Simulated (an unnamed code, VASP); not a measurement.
**SnSeS: VASP beside the unnamed code**

```xyz
3
Lattice="3.6703 0.0000 0.0000 -1.8351 3.1785 0.0000 0.0000 0.0000 32.0000" Properties=species:S:1:pos:R:3 pbc="T T T"
Sn    0.0000    0.0000   16.0535
S     0.0000    2.1190   17.6397
Se    0.0000    2.1190   14.3067
```

The cell was built by a generator and needn't be a form met in nature.

Alike in both runs: functional PBE; dispersion D3(BJ); k mesh 12 × 12 × 1; occupations gaussian, width 0.01 eV; no spin polarisation.

The unnamed code relaxed the structure, and its values are those at the end. VASP's run is a single point on that final structure, the one shown.

```csv
,VASP,unnamed code
version,VASP 6.6.1,unnamed code
potentials or method,"VASP PAW PBE potentials, release 64 (Sn_d, S, Se)","scalar-relativistic, plane waves, PAW"
plane-wave cutoff (eV),520,420
valence electrons in the cell,26,36
```

|  | VASP | unnamed code | unnamed code less VASP |
| --- | --- | --- | --- |
| gap on the k mesh at the Fermi level (eV) | 0.16 | 0.16 | +0.004 |
| least direct gap on the mesh (eV) | 0.61 | 0.61 | -0.001 |
| rms of the force components (eV/Å) | 0.007 | 0.000 | -0.0063 |

The two sets of potentials don't hold the same shells in valence.

Caveats: spin-orbit coupling is left out, which moves the levels of the heavy elements.
